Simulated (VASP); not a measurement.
A cell of InP (zinc blende) near equilibrium:

```
CELL_PARAMETERS angstrom
      0.00000     2.97797     2.97797
      2.97797     0.00000     2.97797
      2.97797     2.97797     0.00000
ATOMIC_POSITIONS crystal
  In 0.00000 0.00000 0.00000
  P  0.25000 0.25000 0.25000
```

All values below come from PBE GGA, VASP's PBE PAW potentials (set 64) (plane waves; VASP 6.6.1).

Unless said otherwise, spin-orbit coupling is left out, though it shifts the bands of the heavy elements here.

| run | ΔE (meV/atom) | σxx | σyy | σzz | largest shear component, with its sign (GPa) | gap (eV) |
|---|---|---|---|---|---|---|
| as it is | 0.0 | 0.07 | 0.07 | 0.07 | 0.00 | 0.45 |
| after one change | 5.9 | -1.16 | -1.16 | -2.46 | 0.00 | 0.24 |
Stress is in GPa, positive when the cell is compressed; gaps are those on the k-mesh, and 0.00 means metallic.

### Question
What was changed between the two runs?
A. shear strain γ_xz = +0.5 %
B. shear strain γ_xz = +2.0 %
C. biaxial strain of +4.0 % in the yz plane
D. uniaxial strain of +3.0 % along z

### Answer
D, uniaxial strain of +3.0 % along z

The compound is InP in the zinc blende structure.
